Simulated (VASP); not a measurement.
Level of theory: r2SCAN meta-GGA, VASP's PBE PAW potentials (set 64) (plane waves; VASP 6.6.1).

The input files of a VASP run:

POSCAR:
```
CdS
1
    2.0700000000    -3.5853450000     0.0000000000
    2.0700000000     3.5853450000     0.0000000000
    0.0000000000     0.0000000000     6.7200000000
Cd S
2 2
Direct
  0.6666670000   0.3333330000   0.5000000000
  0.3333330000   0.6666670000   0.0000000000
  0.6666670000   0.3333330000   0.8770000000
  0.3333330000   0.6666670000   0.3770000000
```

KPOINTS:
```
Automatic mesh
0
gamma
6 6 3
```

### INCAR
```
EDIFFG = -0.02   # ionic stop
LASPH = T   # aspherical one-centre terms
LCHARG = F
LREAL = F
NSW = 60
METAGGA = R2SCAN
SIGMA = 0.05   # width (eV)
LMIXTAU = T
ENCUT = 520   # plane-wave cut-off (eV)
ALGO = Normal
PREC = Accurate
EDIFF = 1E-6
LWAVE = F
ISMEAR = 0   # Gaussian
IBRION = 2
NELM = 100
SYSTEM = CdS
LMAXMIX = 4
ISIF = 3   # ions, shape and volume
```

POTCAR, in this order: Cd S (PBE.64 set). Program: vasp_std.

Output of the run:

### OSZICAR
```
       N       E                     dE             d eps       ncg     rms          rms(c)
DAV:   1     0.205135874765E+03    0.20514E+03   -0.18035E+04   616   0.153E+03
DAV:   2    -0.546092994259E+02   -0.25975E+03   -0.25464E+03   682   0.371E+02
DAV:   3    -0.695487211646E+02   -0.14939E+02   -0.14852E+02   736   0.889E+01
DAV:   4    -0.697226407066E+02   -0.17392E+00   -0.17382E+00   712   0.949E+00
DAV:   5    -0.697253246182E+02   -0.26839E-02   -0.26838E-02   748   0.117E+00    0.114E+01
DAV:   6    -0.626282133466E+02    0.70971E+01   -0.73620E+00   694   0.383E+01    0.123E+01
DAV:   7    -0.602181557920E+02    0.24101E+01   -0.92358E-01   628   0.996E+00    0.883E+00
DAV:   8    -0.614942744051E+02   -0.12761E+01   -0.73583E-01   616   0.901E+00    0.120E+00
DAV:   9    -0.584079595895E+02    0.30863E+01   -0.13727E+00   628   0.856E+00    0.103E+00
DAV:  10    -0.589169420093E+02   -0.50898E+00   -0.18885E-01   634   0.335E+00    0.681E-01
DAV:  11    -0.589215786219E+02   -0.46366E-02   -0.24961E-03   760   0.342E-01    0.616E-01
DAV:  12    -0.590418081681E+02   -0.12023E+00   -0.14133E-02   652   0.773E-01    0.488E-01
DAV:  13    -0.593514244469E+02   -0.30962E+00   -0.31205E-01   646   0.398E+00    0.292E-01
DAV:  14    -0.593548068594E+02   -0.33824E-02   -0.17949E-02   664   0.914E-01    0.148E-01
DAV:  15    -0.593627592866E+02   -0.79524E-02   -0.23547E-03   712   0.350E-01    0.770E-02
DAV:  16    -0.593644974905E+02   -0.17382E-02   -0.11928E-02   652   0.789E-01    0.290E-01
DAV:  17    -0.593686804507E+02   -0.41830E-02   -0.94781E-03   634   0.645E-01    0.101E-01
DAV:  18    -0.593690596475E+02   -0.37920E-03   -0.76514E-04   664   0.201E-01    0.715E-02
DAV:  19    -0.593690919435E+02   -0.32296E-04   -0.16084E-05   748   0.368E-02    0.700E-02
DAV:  20    -0.593690894177E+02    0.25257E-05   -0.49850E-05   640   0.622E-02    0.419E-02
DAV:  21    -0.593691257163E+02   -0.36299E-04   -0.18282E-05   640   0.332E-02    0.203E-02
DAV:  22    -0.593691278782E+02   -0.21618E-05   -0.35968E-06   652   0.157E-02    0.154E-02
DAV:  23    -0.593691290465E+02   -0.11684E-05   -0.19305E-06   538   0.103E-02    0.131E-02
DAV:  24    -0.593691272985E+02    0.17480E-05   -0.17399E-06   468   0.975E-03    0.440E-03
DAV:  25    -0.593691277695E+02   -0.47093E-06   -0.47025E-07   344   0.530E-03
   1 F= -.59369128E+02 E0= -.59369128E+02  d E =-.593691E+02
       N       E                     dE             d eps       ncg     rms          rms(c)
DAV:   1    -0.597226671783E+02   -0.35354E+00   -0.83065E+00   646   0.331E+01    0.502E+00
DAV:   2    -0.594023593477E+02    0.32031E+00   -0.83087E-01   658   0.121E+01    0.178E+00
DAV:   3    -0.593835031841E+02    0.18856E-01   -0.80481E-02   652   0.296E+00    0.160E+00
DAV:   4    -0.593512916161E+02    0.32212E-01   -0.40052E-02   616   0.172E+00    0.421E-01
DAV:   5    -0.593577596494E+02   -0.64680E-02   -0.39100E-02   616   0.190E+00    0.143E-01
DAV:   6    -0.593734377087E+02   -0.15678E-01   -0.20301E-02   616   0.140E+00    0.859E-02
DAV:   7    -0.593773591031E+02   -0.39214E-02   -0.95991E-04   616   0.330E-01    0.455E-02
DAV:   8    -0.593773177841E+02    0.41319E-04   -0.44068E-05   700   0.644E-02    0.271E-02
DAV:   9    -0.593779875269E+02   -0.66974E-03   -0.39299E-04   616   0.205E-01    0.101E-02
DAV:  10    -0.593779954252E+02   -0.78983E-05   -0.20582E-05   640   0.517E-02    0.867E-03
DAV:  11    -0.593779955045E+02   -0.79294E-07   -0.34396E-07   512   0.455E-03
   2 F= -.59377996E+02 E0= -.59377996E+02  d E =-.886774E-02
       N       E                     dE             d eps       ncg     rms          rms(c)
DAV:   1    -0.594122824982E+02   -0.34287E-01   -0.75652E-01   652   0.977E+00    0.141E+00
DAV:   2    -0.593815079162E+02    0.30775E-01   -0.82940E-02   652   0.382E+00    0.489E-01
DAV:   3    -0.593800911899E+02    0.14167E-02   -0.82894E-03   652   0.917E-01    0.428E-01
DAV:   4    -0.593772080057E+02    0.28832E-02   -0.34200E-03   616   0.507E-01    0.114E-01
DAV:   5    -0.593782436821E+02   -0.10357E-02   -0.35550E-03   616   0.583E-01    0.459E-02
DAV:   6    -0.593795253937E+02   -0.12817E-02   -0.17386E-03   616   0.416E-01    0.347E-02
DAV:   7    -0.593798936376E+02   -0.36824E-03   -0.88084E-05   616   0.987E-02    0.137E-02
DAV:   8    -0.593798816861E+02    0.11952E-04   -0.22826E-06   574   0.166E-02    0.937E-03
DAV:   9    -0.593799426764E+02   -0.60990E-04   -0.32900E-05   616   0.613E-02    0.231E-03
DAV:  10    -0.593799440236E+02   -0.13472E-05   -0.78368E-07   500   0.102E-02    0.249E-03
DAV:  11    -0.593799438978E+02    0.12578E-06   -0.99842E-08   344   0.295E-03
   3 F= -.59379944E+02 E0= -.59379944E+02  d E =-.108161E-01
```

OUTCAR:
```
------------------------ aborting loop because EDIFF is reached ----------------------------------------
  FORCE on cell =-STRESS in cart. coord.  units (eV):
  Direction    XX          YY          ZZ          XY          YZ          ZX
  --------------------------------------------------------------------------------------
  Total        0.0029844      0.0029844      0.0222930      0.0000000      0.0000000      0.0000000
  in kB        0.0468268      0.0468268      0.3497924      0.0000000      0.0000000      0.0000000
  external PRESSURE =       0.1478153 kB  Pullay stress =       0.0000000 kB
  volume of cell :      102.11
      direct lattice vectors                 reciprocal lattice vectors
     2.085877526 -3.612845677 -0.000000000     0.239707267 -0.138395062  0.000000000
     2.085877526  3.612845677  0.000000000     0.239707267  0.138395062  0.000000000
     0.000000000  0.000000000  6.774866917     0.000000000 -0.000000000  0.147604375
  FREE ENERGIE OF THE ION-ELECTRON SYSTEM (eV)
  ---------------------------------------------------
  free  energy   TOTEN  =       -59.3799438978 eV

  energy  without entropy=      -59.3799438978  energy(sigma->0) =      -59.37994390

 reached required accuracy - stopping structural energy minimisation
```
(Selected blocks of OUTCAR.)

File CONTCAR:
```
CdS
   1.00000000000000
     2.0858775257073088   -3.6128456772733135   -0.0000000000000000
     2.0858775257073088    3.6128456772733135    0.0000000000000000
     0.0000000000000000    0.0000000000000000    6.7748669168114812
  Cd              S
     2     2
Direct
     0.6666669999999968    0.3333330000000032    0.4999786627897042
     0.3333330000000032    0.6666669999999968    0.9999786627897042
     0.6666669999999968    0.3333330000000032    0.8770213372102983
     0.3333330000000032    0.6666669999999968    0.3770213372102982
```

Energy and stress use the plane-wave basis of the starting cell.

The compound is CdS in the wurtzite structure. This run relaxes it. Symmetry was kept, so distortions that lower it aren't found.
